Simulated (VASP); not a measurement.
# Ba5F (F/Ba(100)) in VASP: relaxation of the atoms with RPBE

Aim: the relaxation of the atoms of Ba5F (F/Ba(100)) with RPBE.

Program: VASP 6.6.1. These are calculated values, not measurements. Logs are shortened: lines on timing, memory, paths and dates and some standing lists are left out, and cuts for length are marked.

## 1. The cell of the first run

The cell holds a slab with vacuum, 6 atoms: a = 5.020 Å, b = 5.020 Å, c = 29.047 Å, α = 90.00°, β = 90.00°, γ = 90.00°.

## 2. Relaxation of the atoms, RPBE

File INCAR:

```
SYSTEM = Ba5F
ALGO = Normal
DIPOL = 0.5 0.5 0.522
EDIFF = 1E-7
EDIFFG = -0.02
ENCUT = 520
GGA = RP
IBRION = 2
IDIPOL = 3
ISIF = 2
ISMEAR = -1
KPAR = 4
LASPH = .TRUE.
LCHARG = .FALSE.
LDIPOL = .TRUE.
LREAL = .FALSE.
LWAVE = .FALSE.
NELM = 60
NSW = 80
PREC = Accurate
SIGMA = 0.1
```

File KPOINTS:

```
k-points
0
G
  6 6 1
  0 0 0
```

File POSCAR:

```
Ba5F
1.0
    5.0200000000      0.0000000000      0.0000000000
    0.0000000000      5.0200000000      0.0000000000
    0.0000000000      0.0000000000     29.0470859929
Ba F
5 1
Selective dynamics
Direct
    0.0000000000      0.0000000000      0.3098417515  F F F
    0.5000000000      0.5000000000      0.3962531733  F F F
    0.0000000000      0.0000000000      0.4856685984  T T T
    0.5000000000      0.5000000000      0.5771306636  T T T
    0.0000000000      0.0000000000      0.6729448179  T T T
    0.5000000000      0.5000000000      0.6901582485  T T T
```

Potentials or basis: VASP PAW PBE potentials, release 64 (Ba_sv, F).

Launch:

```console
> cat potpaw_PBE.64/Ba_sv/POTCAR potpaw_PBE.64/F/POTCAR > POTCAR
> mpirun -np 4 vasp_std > vasp.out
```

OUTCAR:

```text
SYSTEM = Ba5F
   EDIFF = 1E-7
   EDIFFG = -0.02
   ENCUT = 520
   GGA = RP
   IBRION = 2
   ISIF = 2
   ISMEAR = -1
   LASPH = .TRUE.
   LREAL = .FALSE.
   NELM = 60
   NSW = 80
   PREC = Accurate

 ion  position               nearest neighbor table
   1  0.000  0.000  0.310-   2 4.35   2 4.35   2 4.35   2 4.35
   2  0.500  0.500  0.396-   1 4.35   1 4.35   1 4.35   1 4.35   3 4.40   3 4.40   3 4.40   3 4.40

   3  0.000  0.000  0.486-   2 4.40   2 4.40   2 4.40   2 4.40   4 4.43   4 4.43   4 4.43   4 4.43

   4  0.500  0.500  0.577-   6 3.28   3 4.43   3 4.43   3 4.43   3 4.43   5 4.51   5 4.51   5 4.51
                             5 4.51
   5  0.000  0.000  0.673-   4 4.51   4 4.51   4 4.51   4 4.51
   6  0.500  0.500  0.690-   4 3.28

  LATTYP: Found a simple tetragonal cell.
 ALAT       =     5.0200000000
 C/A-ratio  =     5.7862721101

  Lattice vectors:

 A1 = (   5.0200000000,   0.0000000000,   0.0000000000)
 A2 = (   0.0000000000,   5.0200000000,   0.0000000000)
 A3 = (   0.0000000000,   0.0000000000,  29.0470859929)

Analysis of symmetry for initial positions (statically):
=====================================================================
 Subroutine PRICEL returns:
 Original cell was already a primitive cell.

 Routine SETGRP: Setting up the symmetry group for a
 simple tetragonal supercell.

 Subroutine GETGRP returns: Found  8 space group operations
 (whereof  8 operations were pure point group operations)
 out of a pool of 16 trial point group operations.

The static configuration has the point symmetry C_4v.

Analysis of symmetry for dynamics (positions and initial velocities):
=====================================================================
 Subroutine PRICEL returns:
 Original cell was already a primitive cell.

 Routine SETGRP: Setting up the symmetry group for a
 simple tetragonal supercell.

 Subroutine GETGRP returns: Found  8 space group operations
 (whereof  8 operations were pure point group operations)
 out of a pool of 16 trial point group operations.

The dynamic configuration has the point symmetry C_4v.

Analysis of constrained symmetry for selective dynamics:
=====================================================================
 Subroutine PRICEL returns:
 Original cell was already a primitive cell.

 Routine SETGRP: Setting up the symmetry group for a
[... 130 lines left out ...]
 conjugate gradient relaxation of ions
 non-spin polarized calculation
  energy-cutoff  :      520.00
  volume of cell :      732.00
 maximum number of plane-waves:     19769
 NGX is ok and might be reduce to    40
   NGX = 19   NGY = 19   NGZ =109

--------------------------------------- Ionic step        1  -------------------------------------------

 number of electron      56.9999998 magnetization

 Free energy of the ion-electron system (eV)
  ---------------------------------------------------
  ext. energy  EPLUGINS =         0.00000000
  ---------------------------------------------------
  free energy    TOTEN  =       -13.68685382 eV

  energy without entropy =      -13.38705997  energy(sigma->0) =      -13.53695690

------------------------ aborting loop because EDIFF is reached ----------------------------------------

  FORCE on cell =-STRESS in cart. coord.  units (eV):
  Direction    XX          YY          ZZ          XY          YZ          ZX
  --------------------------------------------------------------------------------------
  -------------------------------------------------------------------------------------
  Total       -2.1992656     -2.1992656     -0.8645044      0.0000000      0.0000000      0.0000000
  in kB       -4.8136915     -4.8136915     -1.8922033      0.0000000      0.0000000      0.0000000
  external PRESSURE =      -3.8398621 kB  Pullay stress =       0.0000000 kB
[... 101 lines left out ...]
  FREE ENERGIE OF THE ION-ELECTRON SYSTEM (eV)
  ---------------------------------------------------
  free  energy   TOTEN  =       -13.7513920476 eV

  energy  without entropy=      -13.4482545931  energy(sigma->0) =      -13.59982332

[... ionic steps 4 to 16 ...]

--------------------------------------- Ionic step       17  -------------------------------------------

 number of electron      57.0000007 magnetization

------------------------ aborting loop because EDIFF is reached ----------------------------------------
[... 69 lines left out ...]
  FREE ENERGIE OF THE ION-ELECTRON SYSTEM (eV)
  ---------------------------------------------------
  free  energy   TOTEN  =       -13.9786079442 eV

  energy  without entropy=      -13.6622443634  energy(sigma->0) =      -13.82042615

 dipolmoment           0.000000      0.000000      0.014781 electrons x Angstroem

--------------------------------------- Ionic step       19  -------------------------------------------

 number of electron      57.0000000 magnetization

 dipolmoment           0.000000      0.000000     -0.001471 electrons x Angstroem

 Free energy of the ion-electron system (eV)
  ---------------------------------------------------
  ext. energy  EPLUGINS =         0.00000000
  ---------------------------------------------------
  free energy    TOTEN  =       -13.97902738 eV

  energy without entropy =      -13.66277677  energy(sigma->0) =      -13.82090208

 E-fermi :  -0.3167     XC(G=0):  -3.9146

 val. band max:       -0.3626853533   @ k =   0.3333   0.1667   0.0000
 cond. band min:      -0.3001543919   @ k =   0.5000   0.3333   0.0000
 fundamental gap:      0.0625309615
 Fermi energy:        -0.3167036428

 k-point     1 :       0.0000    0.0000    0.0000
  band No.  band energies     occupation
      1     -30.4389      2.00000
      2     -29.8743      2.00000
      3     -29.4062      2.00000
      4     -29.2326      2.00000
      5     -29.0831      2.00000
      6     -23.9171      2.00000
[... 359 lines left out ...]
     33       0.2240      0.00893
     34       0.2240      0.00893

------------------------ aborting loop because EDIFF is reached ----------------------------------------

 vacuum level on the upper side and lower side of the slab       (xc-potential included)        -0.112        -0.146

  FORCE on cell =-STRESS in cart. coord.  units (eV):
  Direction    XX          YY          ZZ          XY          YZ          ZX
  --------------------------------------------------------------------------------------
  -------------------------------------------------------------------------------------
  Total       -1.1624779     -1.1624779      0.1952602      0.0000000      0.0000000     -0.0000000
  in kB       -2.5443995     -2.5443995      0.4273802      0.0000000      0.0000000     -0.0000000
  external PRESSURE =      -1.5538063 kB  Pullay stress =       0.0000000 kB
[... 21 lines left out ...]
  FREE ENERGIE OF THE ION-ELECTRON SYSTEM (eV)
  ---------------------------------------------------
  free  energy   TOTEN  =       -13.9790273799 eV

  energy  without entropy=      -13.6627767713  energy(sigma->0) =      -13.82090208

 reached required accuracy - stopping structural energy minimisation

 vacuum level on the upper side and lower side of the slab         1.806         1.772
```

It took 23 min on 4 MPI ranks of Intel Xeon 6975P-C (Granite Rapids), shared host; peak memory 0.94 GiB.

What came out:

| Quantity | Value |
| --- | --- |
| Free energy | -13.9790 eV |
| Energy gained by relaxing | 48.7 meV/atom |
| Ionic steps | 19 |

The path:
```tsv
step	energy change (eV)	largest force on free atoms (eV/Å)	pressure (GPa)
1	0.0000	0.4744	-0.38
2	-0.0160	0.4761	-0.38
3	-0.0645	0.4782	-0.38
4	-0.1635	0.4739	-0.36
5	-0.2783	0.2192	-0.14
6	-0.2753	0.2152	-0.25
7	-0.2835	0.0857	-0.20
8	-0.2837	0.0858	-0.19
9	-0.2857	0.0656	-0.19
10	-0.2886	0.0519	-0.17
11	-0.2894	0.0623	-0.19
12	-0.2895	0.0450	-0.19
13	-0.2906	0.0264	-0.18
14	-0.2911	0.0279	-0.17
15	-0.2913	0.0351	-0.16
16	-0.2913	0.0411	-0.16
17	-0.2914	0.0379	-0.16
18	-0.2918	0.0295	-0.16
19	-0.2922	0.0192	-0.16
```

Final structure:
```cif
data_structure
_symmetry_space_group_name_H-M 'P 1'
_symmetry_Int_Tables_number 1
_cell_length_a 5.0200
_cell_length_b 5.0200
_cell_length_c 29.0471
_cell_angle_alpha 90.000
_cell_angle_beta 90.000
_cell_angle_gamma 90.000
_cell_volume 732.00
loop_
_atom_site_label
_atom_site_type_symbol
_atom_site_fract_x
_atom_site_fract_y
_atom_site_fract_z
_atom_site_occupancy
Ba1 Ba 0.00000 0.00000 0.30984 1
Ba2 Ba 0.50000 0.50000 0.39625 1
Ba3 Ba 0.00000 0.00000 0.49056 1
Ba4 Ba 0.50000 0.50000 0.58483 1
Ba5 Ba 0.00000 0.00000 0.67341 1
F1 F 0.50000 0.50000 0.67176 1
```

Caveat: the PAW data sets were made with another functional, which shifts forces and pressure a little; spin-orbit coupling is left out, which moves the levels of the heavy elements; an odd number of electrons without spin polarisation forces a metal; a magnetic or distorted state may lie lower.
